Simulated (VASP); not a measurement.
# Mg31S32 (a cell with a defect) in VASP: further runs, part 4 of 4

VASP 6.6.1. Earlier steps stand in the parts before.

## 5. Single point, PBEsol, collinear spin

INCAR reads:

```
  PREC = Accurate
  ENCUT = 400
  EDIFF = 1E-6
  ISMEAR = -1
  SIGMA = 0.05
  LREAL = Auto
  LASPH = T
  NELM = 200
  ALGO = Normal
  ISIF = 2
  LWAVE = F
  LCHARG = F
  ISPIN = 2
  MAGMOM = 0 0 0 0.333 0 0 0 0.333 0 0 0 0 0 0.333 0 0.333 0 0 0 0 0 0 0.333 0.333 0 0 0 0 0 0 0 0 0 0 0 0 0 0 0 0 0 0 0 0 0 0 0 0 0 0 0 0 0 0 0 0 0 0 0 0 0 0 0
  LORBIT = 11
  GGA = PS
  ISYM = -1
  NBANDS = 168
  GGA_COMPAT = F
```

KPOINTS reads:

```
explicit points
1
Reciprocal
  0.25000000   0.25000000   0.25000000 1
```

POSCAR reads:

```
Mg31S32
1.0
   10.3639610000      0.0000000000      0.0000000000
    0.0000000000     10.3639610000      0.0000000000
    0.0000000000      0.0000000000     10.3639610000
S Mg
32 31
Direct
    0.2494770000      0.0003810000      0.0002340000
    0.2482270000      0.9997490000      0.5001630000
    0.2481490000      0.5001220000      0.9999500000
    0.2429090000      0.5002210000      0.5002790000
    0.7508910000      0.0002340000      0.0002250000
    0.7522360000      0.0004550000      0.5001580000
    0.7521570000      0.5003440000      0.0003570000
    0.7578670000      0.5002090000      0.5001300000
    0.0001870000      0.2495790000      0.0002580000
    0.0000600000      0.2481000000      0.5002510000
    0.0001680000      0.7508980000      0.0001450000
    0.0006760000      0.7519530000      0.5002570000
    0.5002780000      0.2483420000      0.9999070000
    0.5003430000      0.2427770000      0.5002630000
    0.5002500000      0.7522210000      0.0005530000
    0.5001230000      0.7577530000      0.5001530000
    0.0002970000      0.0002800000      0.2494970000
    0.0002660000      0.0001220000      0.7508710000
    0.0001500000      0.5001910000      0.2483100000
    0.0005690000      0.5002780000      0.7521210000
    0.5002000000      0.9998300000      0.2483180000
    0.5003280000      0.0004710000      0.7521410000
    0.5004060000      0.5002080000      0.2426980000
    0.5002620000      0.5002630000      0.7577500000
    0.2496960000      0.2496040000      0.2495960000
    0.2495780000      0.2495560000      0.7505510000
    0.2495390000      0.7506240000      0.2495080000
    0.2499600000      0.7508580000      0.7509050000
    0.7507210000      0.2494760000      0.2494950000
    0.7510310000      0.2499330000      0.7508750000
    0.7510550000      0.7508490000      0.2499390000
    0.7508200000      0.7508150000      0.7507180000
    0.0001910000      0.0002340000      0.0000840000
    0.0002590000      0.0001430000      0.5001320000
    0.0001960000      0.5003100000      0.0002870000
    0.0000690000      0.4998070000      0.5000890000
    0.5002030000      0.0000840000      0.0000970000
    0.5001260000      0.0002550000      0.5004240000
    0.5000460000      0.5004480000      0.0005260000
    0.2506940000      0.2507640000      0.9999070000
    0.2549310000      0.2545870000      0.5002430000
    0.2508230000      0.7495760000      0.0002200000
    0.2551890000      0.7452540000      0.5001710000
    0.7497410000      0.2510520000      0.0001670000
    0.7452590000      0.2553290000      0.5001520000
    0.7497820000      0.7496990000      0.0004990000
    0.7455670000      0.7457510000      0.5001750000
    0.2506930000      0.9999510000      0.2507150000
    0.2508920000      0.0002040000      0.7496600000
    0.2549350000      0.5002980000      0.2546120000
    0.2553030000      0.5002490000      0.7453870000
    0.7497500000      0.0003020000      0.2507970000
    0.7498450000      0.0005030000      0.7496560000
    0.7454540000      0.5000850000      0.2553120000
    0.7456670000      0.5001860000      0.7453500000
    0.0000110000      0.2507550000      0.2508470000
    0.0003520000      0.2507160000      0.7497440000
    0.0002530000      0.7496290000      0.2508040000
    0.0005060000      0.7497380000      0.7497020000
    0.5003630000      0.2548950000      0.2550280000
    0.5002930000      0.2551300000      0.7449690000
    0.5002580000      0.7448880000      0.2551840000
    0.5000890000      0.7460150000      0.7459070000
```

Potentials or basis: VASP PAW PBE potentials, release 64 (S, Mg).

The run is started by

```
$ cat potpaw_PBE.64/S/POTCAR potpaw_PBE.64/Mg/POTCAR > POTCAR
$ mpirun -np 1 vasp_std > vasp.out
```

OUTCAR:

```text
PREC = Accurate
   ENCUT = 400
   EDIFF = 1E-6
   ISMEAR = -1
   LREAL = Auto
   LASPH = T
   NELM = 200
   ISIF = 2
   ISPIN = 2
   LORBIT = 11
   GGA = PS
   ISYM = -1

 ion  position               nearest neighbor table
   1  0.249  0.000  0.000-  33 2.58  40 2.59  48 2.60  49 2.60  37 2.60  42 2.60
   2  0.248  1.000  0.500-  34 2.57  48 2.59  49 2.59  38 2.61  43 2.64  41 2.64
   3  0.248  0.500  1.000-  35 2.57  40 2.58  42 2.59  39 2.61  51 2.64  50 2.64
   4  0.243  0.500  0.500-  36 2.52  43 2.54  51 2.54  41 2.55  50 2.55
   5  0.751  0.000  0.000-  33 2.58  46 2.60  53 2.60  52 2.60  37 2.60  44 2.60
   6  0.752  0.000  0.500-  34 2.57  52 2.58  53 2.59  38 2.61  47 2.64  45 2.64
   7  0.752  0.500  0.000-  35 2.57  44 2.58  46 2.58  39 2.61  54 2.64  55 2.64
   8  0.758  0.500  0.500-  36 2.51  54 2.54  45 2.54  55 2.54  47 2.55
   9  0.000  0.250  0.000-  33 2.58  44 2.60  40 2.60  57 2.60  56 2.60  35 2.60
  10  0.000  0.248  0.500-  34 2.57  56 2.58  57 2.59  36 2.61  45 2.64  41 2.64
  11  0.000  0.751  0.000-  33 2.58  46 2.60  59 2.60  35 2.60  42 2.60  58 2.60
  12  0.001  0.752  0.500-  34 2.57  59 2.59  58 2.59  36 2.61  43 2.64  47 2.64
  13  0.500  0.248  1.000-  37 2.57  44 2.59  40 2.59  39 2.61  61 2.64  60 2.64
  14  0.500  0.243  0.500-  38 2.51  61 2.54  45 2.54  60 2.54  41 2.55
  15  0.500  0.752  0.001-  37 2.57  42 2.59  46 2.59  39 2.61  63 2.64  62 2.64
  16  0.500  0.758  0.500-  38 2.51  43 2.54  62 2.54  47 2.55  63 2.55
  17  0.000  0.000  0.249-  33 2.58  48 2.60  56 2.60  52 2.60  34 2.60  58 2.60
[... 47 lines left out ...]
  55  0.746  0.500  0.745-   8 2.54  24 2.55  30 2.59  32 2.60  20 2.64   7 2.64  45 3.59  61 3.59
                            47 3.60  63 3.60
  56  0.000  0.251  0.251-  29 2.58  10 2.58  19 2.59  25 2.59  17 2.60   9 2.60  36 3.65
  57  0.000  0.251  0.750-  26 2.58  30 2.58  10 2.59  20 2.59   9 2.60  18 2.60  36 3.66
  58  0.000  0.750  0.251-  31 2.58  27 2.58  19 2.59  12 2.59  17 2.60  11 2.60
  59  0.001  0.750  0.750-  12 2.59  28 2.59  20 2.59  32 2.59  18 2.59  11 2.60
  60  0.500  0.255  0.255-  14 2.54  23 2.55  29 2.60  25 2.60  21 2.64  13 2.64  45 3.59  54 3.59
                            41 3.60  50 3.60
  61  0.500  0.255  0.745-  14 2.54  24 2.54  26 2.60  30 2.60  22 2.64  13 2.64  45 3.59  41 3.59
                            51 3.59  55 3.59
  62  0.500  0.745  0.255-  23 2.54  16 2.54  27 2.60  31 2.60  15 2.64  21 2.64  50 3.59  54 3.59
                            43 3.59  47 3.59
  63  0.500  0.746  0.746-  16 2.55  24 2.55  28 2.59  32 2.60  22 2.64  15 2.64  51 3.59  43 3.60
                            47 3.60  55 3.60

IMPORTANT INFORMATION: All symmetrisations will be switched off!
NOSYMM: (Re-)initialisation of all symmetry stuff for point group C_1.

----------------------------------------------------------------------------------------

                                     Primitive cell

  volume of cell :    1113.2105

  direct lattice vectors                    reciprocal lattice vectors
    10.363961000  0.000000000  0.000000000     0.096488206  0.000000000  0.000000000
     0.000000000 10.363961000  0.000000000     0.000000000  0.096488206  0.000000000
     0.000000000  0.000000000 10.363961000     0.000000000  0.000000000  0.096488206

  length of vectors
    10.363961000 10.363961000 10.363961000     0.096488206  0.096488206  0.096488206

  position of ions in fractional coordinates (direct lattice)
     0.249477000  0.000381000  0.000234000
     0.248227000  0.999749000  0.500163000
     0.248149000  0.500122000  0.999950000
     0.242909000  0.500221000  0.500279000
     0.750891000  0.000234000  0.000225000
     0.752236000  0.000455000  0.500158000
[... 55 lines left out ...]
     0.500258000  0.744888000  0.255184000
     0.500089000  0.746015000  0.745907000

  ion indices of the primitive-cell ions
   primitive index   ion index
                 1           1
                 2           2
                 3           3
[... 109 lines left out ...]
     AMIX     =   0.40;   BMIX     =  1.00
     AMIX_MAG =   1.60;   BMIX_MAG =  1.00
  volume/ion in A,a.u.               =      17.67       119.24
  Fermi-wavevector in a.u.,A,eV,Ry     =   1.000369  1.890424 13.615874  1.000738
  Thomas-Fermi vector in A             =   2.132721
   LORBIT       =     11    0 simple, 1 ext, 2 COOP (PROOUT), +10 PAW based schemes
   GGA     = PS    functional components
   LHFCALC =     F    Hartree Fock is set to
   AEXX    =    0.0000 exact exchange contribution
   IVDW    =     0    specifies the selected vdW correction
   LEPSILON=     F    determine dielectric tensor
   LRPA    =     F    only Hartree local field effects (RPA)
 spin polarized calculation
  energy-cutoff  :      400.00
  volume of cell :     1113.21
 maximum number of plane-waves:     20186
 NGX is ok and might be reduce to    70
   NGX = 33   NGY = 33   NGZ = 33

 number of electron     253.9999926 magnetization       0.0097419

 Free energy of the ion-electron system (eV)
  ---------------------------------------------------
  ext. energy  EPLUGINS =         0.00000000
  ---------------------------------------------------
  free energy    TOTEN  =      -283.28349179 eV

  energy without entropy =     -283.10639769  energy(sigma->0) =     -283.19494474

 E-fermi :   3.5906     XC(G=0):  -9.8202

 val. band max:        3.5812912045   @ k =   0.2500   0.2500   0.2500
 cond. band min:       6.9450539862   @ k =   0.2500   0.2500   0.2500
 fundamental gap:      3.3637627817
 Fermi energy:         3.5905735646

 spin component 1

 k-point     1 :       0.2500    0.2500    0.2500
  band No.  band energies     occupation
      1      -8.9799      1.00000
      2      -8.6075      1.00000
      3      -8.6070      1.00000
      4      -8.5621      1.00000
      5      -8.2797      1.00000
      6      -8.2792      1.00000
[... 131 lines left out ...]
    138       8.2979      0.00000
    139       8.2985      0.00000
 Fermi energy:         3.5905735646

 spin component 2

 k-point     1 :       0.2500    0.2500    0.2500
  band No.  band energies     occupation
      1      -8.9797      1.00000
      2      -8.6074      1.00000
      3      -8.6068      1.00000
      4      -8.5620      1.00000
      5      -8.2795      1.00000
      6      -8.2790      1.00000
[... 131 lines left out ...]
    138       8.2981      0.00000
    139       8.2987      0.00000
 [bands above 139 left out]

------------------------ aborting loop because EDIFF is reached ----------------------------------------

  FORCE on cell =-STRESS in cart. coord.  units (eV):
  Direction    XX          YY          ZZ          XY          YZ          ZX
  --------------------------------------------------------------------------------------
  -------------------------------------------------------------------------------------
  Total       -1.9493044     -1.9622232     -1.9460666      0.3238181      0.3228343      0.3181334
  in kB       -2.8055172     -2.8241105     -2.8008573      0.4660521      0.4646361      0.4578704
  external PRESSURE =      -2.8101617 kB  Pullay stress =       0.0000000 kB

 VOLUME and BASIS-vectors are now :
 -----------------------------------------------------------------------------
  energy-cutoff  :      400.00
  volume of cell :     1113.21
      direct lattice vectors                 reciprocal lattice vectors
    10.363961000  0.000000000  0.000000000     0.096488206  0.000000000  0.000000000
     0.000000000 10.363961000  0.000000000     0.000000000  0.096488206  0.000000000
     0.000000000  0.000000000 10.363961000     0.000000000  0.000000000  0.096488206

 POSITION                                       TOTAL-FORCE (eV/Angst)
 -----------------------------------------------------------------------------------
      2.58557      0.00395      0.00243         0.003100     -0.006622     -0.000511
      2.57261     10.36136      5.18367        -0.003237      0.014275      0.000210
      2.57181      5.18324     10.36344        -0.001084      0.001773      0.005308
      2.51750      5.18427      5.18487        -0.011073     -0.003649     -0.002615
      7.78221      0.00243      0.00233         0.001547     -0.000790     -0.004615
      7.79614      0.00472      5.18362         0.005003     -0.002426      0.007629
[... 55 lines left out ...]
      5.18465      7.71999      2.64472         0.001907      0.029529     -0.012667
      5.18290      7.73167      7.73055        -0.010095     -0.001430      0.004032
 -----------------------------------------------------------------------------------
    total drift:                               -0.001752     -0.007203     -0.008026

  FREE ENERGIE OF THE ION-ELECTRON SYSTEM (eV)
  ---------------------------------------------------
  free  energy   TOTEN  =      -283.2834917876 eV

  energy  without entropy=     -283.1063976856  energy(sigma->0) =     -283.19494474

 total charge

# of ion       s       p       d       tot
------------------------------------------
    1        1.311   2.475   0.000   3.786
    2        1.313   2.465   0.000   3.778
    3        1.313   2.465   0.000   3.778
    4        1.315   2.456   0.000   3.771
    5        1.311   2.475   0.000   3.786
    6        1.313   2.464   0.000   3.777
[... 55 lines left out ...]
   62        0.139   0.131   0.041   0.311
   63        0.139   0.130   0.041   0.310
--------------------------------------------------
tot         46.336  83.059   1.281 130.677

 magnetization (x)

# of ion       s       p       d       tot
------------------------------------------
    1       -0.000   0.000   0.000   0.000
    2        0.000   0.000   0.000   0.000
    3        0.000   0.000   0.000   0.000
    4       -0.000   0.000   0.000   0.000
    5       -0.000   0.000   0.000   0.000
    6        0.000   0.000   0.000   0.000
[... 55 lines left out ...]
   62        0.000   0.000   0.000   0.000
   63        0.000   0.000   0.000   0.000
--------------------------------------------------
tot         -0.000   0.001   0.000   0.001
```

Run time: 11 min. Hardware: 1 thread of Intel Xeon Platinum 8259CL at 2.50GHz (Skylake/Cascade Lake), shared host; peak memory 1 GiB.

What came out:

```
Free energy                                           : -283.2835 eV
Pressure                                              : -0.3 GPa
Largest force                                         : 0.035 eV/Å
Band gap on the k mesh                                : zero (filled and empty bands touch)
Net moment                                            : 0.01 μB per cell
Valence electrons inside the program's atomic spheres : S 3.79, 3.78, 3.77 (each value once); Mg 0.32, 0.33, 0.31 (each value once)
```

Forces on the atoms (eV/Å):
```
S    0.003 -0.007 -0.001
S   -0.003  0.014  0.000
S   -0.001  0.002  0.005
S   -0.011 -0.004 -0.003
S    0.002 -0.001 -0.005
S    0.005 -0.002  0.008
S    0.008  0.002  0.001
S   -0.006  0.000 -0.001
S    0.005 -0.001  0.002
S    0.004 -0.004 -0.004
S    0.003  0.003  0.002
S   -0.012  0.013  0.002
S   -0.005 -0.010  0.006
S   -0.002 -0.008 -0.002
S    0.003  0.006 -0.004
S    0.003 -0.001  0.005
S    0.001 -0.002 -0.002
S   -0.001  0.002  0.000
S    0.001 -0.005 -0.010
S   -0.005  0.000  0.008
S   -0.001  0.010 -0.008
S    0.002  0.000  0.009
S   -0.003 -0.002  0.004
S   -0.003 -0.001  0.008
S    0.004  0.004  0.005
S    0.005 -0.001 -0.005
S    0.004 -0.009 -0.001
S    0.001  0.002  0.002
S   -0.009  0.007  0.005
S   -0.005  0.000 -0.005
S   -0.007 -0.001  0.001
S   -0.003  0.000  0.001
Mg   0.000 -0.001  0.005
Mg  -0.002 -0.004  0.002
Mg  -0.004 -0.003 -0.005
Mg   0.019  0.012  0.005
Mg  -0.001  0.010  0.008
Mg   0.004  0.000 -0.011
Mg   0.008 -0.009 -0.021
Mg   0.013  0.005 -0.012
Mg  -0.018 -0.007  0.015
Mg   0.004 -0.001 -0.001
Mg  -0.014  0.010  0.002
Mg  -0.013  0.001  0.000
Mg   0.020 -0.021  0.003
Mg  -0.009 -0.006  0.013
Mg   0.017  0.010 -0.016
Mg   0.013 -0.013  0.006
Mg   0.004 -0.001 -0.007
Mg  -0.016  0.013 -0.004
Mg  -0.014 -0.001  0.006
Mg  -0.012 -0.007  0.006
Mg  -0.008  0.014 -0.006
Mg   0.014  0.005 -0.023
Mg   0.013 -0.013  0.024
Mg  -0.011  0.007  0.004
Mg  -0.003  0.010 -0.010
Mg   0.000 -0.007  0.008
Mg   0.015 -0.011 -0.009
Mg   0.014 -0.022 -0.024
Mg   0.000 -0.008  0.029
Mg   0.002  0.030 -0.013
Mg  -0.010 -0.001  0.004
```

Caveat: the PAW data sets were made with another functional, which shifts forces and pressure a little.

The gap in the log of VASP goes by the Fermi energy; the results here count the filled bands.